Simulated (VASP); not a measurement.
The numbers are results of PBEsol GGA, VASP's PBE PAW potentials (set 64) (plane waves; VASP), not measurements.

VASP input:

### POSCAR
```
SnTe
1.0
  0.0000000000   3.0530839218   3.0530839218
  3.0530839218   0.0000000000   3.0530839218
  3.0530839218   3.0530839218   0.0000000000
Sn Te
1 1
Cart
  0.0000000000   0.0000000000   0.0000000000
  3.0530839218   3.0530839218   3.0530839218
```

### KPOINTS
```
Automatic
0
Gamma
8 8 8
0 0 0
```

### INCAR
```
IBRION = 2   ! conjugate gradients
LREAL = .False.   ! projection in real space or not
ISIF = 3
LWAVE = .False.
LMAXMIX = 4   ! l cut-off of mixed one-centre charges
EDIFFG = -0.02   ! ionic stop
LASPH = .True.   ! aspherical one-centre terms
GGA = PS   ! PBEsol
ALGO = Normal   ! blocked Davidson
NELM = 100
LCHARG = .False.
NSW = 40   ! most ionic steps
SIGMA = 0.05
ISMEAR = 0
PSTRESS = 50   ! kbar
PREC = Accurate
SYSTEM = SnTe
ENCUT = 500   ! plane-wave cut-off (eV)
EDIFF = 1E-6
```

POTCAR, in this order: Sn_d Te (PBE.64 set). Program: vasp_std.

What VASP printed:

**OUTCAR**
```
 ion  position               nearest neighbor table
   1  0.000  0.000  0.000-   2 3.05   2 3.05   2 3.05   2 3.05   2 3.05   2 3.05
   2  0.500  0.500  0.500-   1 3.05   1 3.05   1 3.05   1 3.05   1 3.05   1 3.05
  LATTYP: Found a face centered cubic cell.
 ALAT       =     6.1061678436
 Subroutine PRICEL returns:
 Original cell was already a primitive cell.
 Subroutine GETGRP returns: Found 48 space group operations
The static configuration has the point symmetry O_h .
The dynamic configuration has the point symmetry O_h .
 Subroutine INISYM returns: Found 48 space group operations
 Subroutine IBZKPT returns following result:
 Found     29 irreducible k-points:

 Following reciprocal coordinates:
            Coordinates               Weight
  0.000000  0.000000  0.000000      1.000000
  0.125000  0.000000  0.000000      8.000000
  0.250000  0.000000  0.000000      8.000000
  0.375000  0.000000  0.000000      8.000000
  0.500000  0.000000  0.000000      4.000000
  0.125000  0.125000  0.000000      6.000000
  0.250000  0.125000  0.000000     24.000000
  0.375000  0.125000  0.000000     24.000000
  0.500000  0.125000  0.000000     24.000000
 -0.375000  0.125000  0.000000     24.000000
 -0.250000  0.125000  0.000000     24.000000
 -0.125000  0.125000  0.000000     12.000000
  0.250000  0.250000  0.000000      6.000000
  0.375000  0.250000  0.000000     24.000000
  0.500000  0.250000  0.000000     24.000000
 -0.375000  0.250000  0.000000     24.000000
 -0.250000  0.250000  0.000000     12.000000
  0.375000  0.375000  0.000000      6.000000
  0.500000  0.375000  0.000000     24.000000
 -0.375000  0.375000  0.000000     12.000000
  0.500000  0.500000  0.000000      3.000000
  0.375000  0.250000  0.125000     24.000000
  0.500000  0.250000  0.125000     48.000000
 -0.375000  0.250000  0.125000     24.000000
  0.500000  0.375000  0.125000     24.000000
 -0.375000  0.375000  0.125000     48.000000
 -0.250000  0.375000  0.125000     24.000000
 -0.375000  0.500000  0.125000     12.000000
 -0.250000  0.500000  0.250000      6.000000
   k-points           NKPTS =     29   k-points in BZ     NKDIM =     29   number of bands    NBANDS=     14
   number of dos      NEDOS =    301   number of ions     NIONS =      2
   total plane-waves  NPLWV =  32768
   dimension x,y,z NGX =    32 NGY =   32 NGZ =   32
   dimension x,y,z NGXF=    64 NGYF=   64 NGZF=   64
   ions per type =               1   1
   PREC   = accura    normal or accurate (medium, high low for compatibility)
   ISTART =      0    job   : 0-new  1-cont  2-samecut
   ICHARG =      2    charge: 1-file 2-atom 10-const
   ISPIN  =      1    spin polarized calculation?
   LNONCOLLINEAR =      F non collinear calculations
   LSORBIT =      F    spin-orbit coupling
   INIWAV =      1    electr: 0-lowe 1-rand  2-diag
   ENCUT  =  500.0 eV  36.75 Ry    6.06 a.u.   7.87  7.87  7.87*2*pi/ulx,y,z
   NELM   =    100;   NELMIN=  2; NELMDL= -5     # of ELM steps
   EDIFF  = 0.1E-05   stopping-criterion for ELM
   LREAL  =      F    real-space projection
   NLSPLINE    = F    spline interpolate recip. space projectors
   LMAXMIX     =    4 max onsite mixed and CHGCAR
   VOSKOWN=      0    Vosko Wilk Nusair interpolation
   EDIFFG = -.2E-01   stopping-criterion for IOM
   NSW    =     40    number of steps for IOM
   NBLOCK =      1;   KBLOCK =     40    inner block; outer block
   IBRION =      2    ionic relax: 0-MD 1-quasi-New 2-CG
   NFREE  =      1    steps in history (QN), initial steepest desc. (CG)
   ISIF   =      3    stress and relaxation
   ISYM   =      2    0-nonsym 1-usesym 2-fastsym
   TEIN   =    0.0    initial temperature
   TEBEG  =    0.0;   TEEND  =   0.0 temperature during run
   SMASS  =  -3.00    Nose mass-parameter (am)
...
```

**OSZICAR**
```
       N       E                     dE             d eps       ncg     rms          rms(c)
DAV:   1     0.121793017613E+03    0.12179E+03   -0.97424E+03   818   0.162E+03
DAV:   2     0.177711413170E+01   -0.12002E+03   -0.11772E+03   848   0.370E+02
DAV:   3    -0.804785350503E+01   -0.98250E+01   -0.97503E+01  1070   0.959E+01
DAV:   4    -0.828812194814E+01   -0.24027E+00   -0.24021E+00   916   0.167E+01
DAV:   5    -0.829862646262E+01   -0.10505E-01   -0.10504E-01  1152   0.329E+00    0.620E+00
DAV:   6    -0.826245514255E+01    0.36171E-01   -0.74659E-02  1134   0.278E+00    0.385E+00
DAV:   7    -0.825952125928E+01    0.29339E-02   -0.39309E-02  1052   0.166E+00    0.433E-01
DAV:   8    -0.825847684984E+01    0.10444E-02   -0.73331E-03   992   0.913E-01    0.177E-01
DAV:   9    -0.825854747885E+01   -0.70629E-04   -0.43153E-04   998   0.228E-01    0.745E-02
DAV:  10    -0.825853490920E+01    0.12570E-04   -0.48308E-05  1066   0.870E-02    0.317E-02
DAV:  11    -0.825853424580E+01    0.66340E-06   -0.83942E-06   998   0.326E-02
   1 F= -.64822779E+01 E0= -.64822778E+01  d E =-.648228E+01
```

OUTCAR:
```
------------------------ aborting loop because EDIFF is reached ----------------------------------------
  FORCE on cell =-STRESS in cart. coord.  units (eV):
  Direction    XX          YY          ZZ          XY          YZ          ZX
  --------------------------------------------------------------------------------------
  Total        1.8116284      1.8116284      1.8116284      0.0000000      0.0000000      0.0000000
  in kB       50.9956902     50.9956902     50.9956902      0.0000000      0.0000000      0.0000000
  external PRESSURE =       0.9956902 kB  Pullay stress =      50.0000000 kB
  volume of cell :       56.92
      direct lattice vectors                 reciprocal lattice vectors
     0.000000000  3.053083922  3.053083922    -0.163768836  0.163768836  0.163768836
     3.053083922  0.000000000  3.053083922     0.163768836 -0.163768836  0.163768836
     3.053083922  3.053083922  0.000000000     0.163768836  0.163768836 -0.163768836
 POSITION                                       TOTAL-FORCE (eV/Angst)
 -----------------------------------------------------------------------------------
      0.00000      0.00000      0.00000        -0.000000     -0.000000      0.000000
      3.05308      3.05308      3.05308         0.000000      0.000000      0.000000
 -----------------------------------------------------------------------------------
    total drift:                                0.000000     -0.000000     -0.000000
  FREE ENERGIE OF THE ION-ELECTRON SYSTEM (eV)
  ---------------------------------------------------
  free  energy   TOTEN  =        -8.2585342458 eV

  energy  without entropy=       -8.2585341543  energy(sigma->0) =       -8.25853420
  enthalpy is  TOTEN    =        -6.4822778935 eV   P V=        1.7762563523

 reached required accuracy - stopping structural energy minimisation
```
(Selected blocks of OUTCAR.)

**OUTCAR**
```
 val. band max:        7.9291814307   @ k =   0.5000   0.0000   0.0000

 cond. band min:       8.2287782669   @ k =   0.5000   0.0000   0.0000


 Fermi energy:         8.0772938411

 k-point     1 :       0.0000    0.0000    0.0000
  band No.  band energies     occupation
      1     -13.8078      2.00000
      2     -13.8078      2.00000
      3     -13.7945      2.00000
      4     -13.7945      2.00000
      5     -13.7945      2.00000
      6      -5.5214      2.00000
      7       3.7384      2.00000
      8       5.6474      2.00000
      9       5.6474      2.00000
     10       5.6474      2.00000
     11      11.5725      0.00000
     12      11.5725      0.00000
     13      11.5725      0.00000
     14      12.5854      0.00000

 k-point     2 :       0.1250    0.0000    0.0000
  band No.  band energies     occupation
      1     -13.8088      2.00000
      2     -13.8088      2.00000
      3     -13.7941      2.00000
      4     -13.7931      2.00000
      5     -13.7931      2.00000
      6      -5.3697      2.00000
      7       2.7290      2.00000
      8       5.6700      2.00000
      9       5.6700      2.00000
     10       6.3889      2.00000
     11      10.7831      0.00000
     12      10.7831      0.00000
     13      10.8462      0.00000
     14      12.5083      0.00000

 k-point     3 :       0.2500    0.0000    0.0000
  band No.  band energies     occupation
      1     -13.8118      2.00000
      2     -13.8118      2.00000
      3     -13.7935      2.00000
      4     -13.7895      2.00000
      5     -13.7895      2.00000
      6      -4.9375      2.00000
      7       1.1468      2.00000
      8       5.7573      2.00000
      9       5.7573      2.00000
     10       7.1939      2.00000
     11       9.5603      0.00000
     12       9.5603      0.00000
     13       9.7423      0.00000
     14      13.0027      0.00000

 k-point     4 :       0.3750    0.0000    0.0000
  band No.  band energies     occupation
...
```

Unless said otherwise, spin-orbit coupling is left out, though it shifts the bands of the heavy elements here.

The compound is SnTe in the rock salt structure, which distorts at low temperature. It was relaxed first under an external pressure of 5 GPa. The band edges printed are the highest filled and lowest empty levels on the 8 × 8 × 8 mesh only; between its points, near L, the gap can be smaller or close.
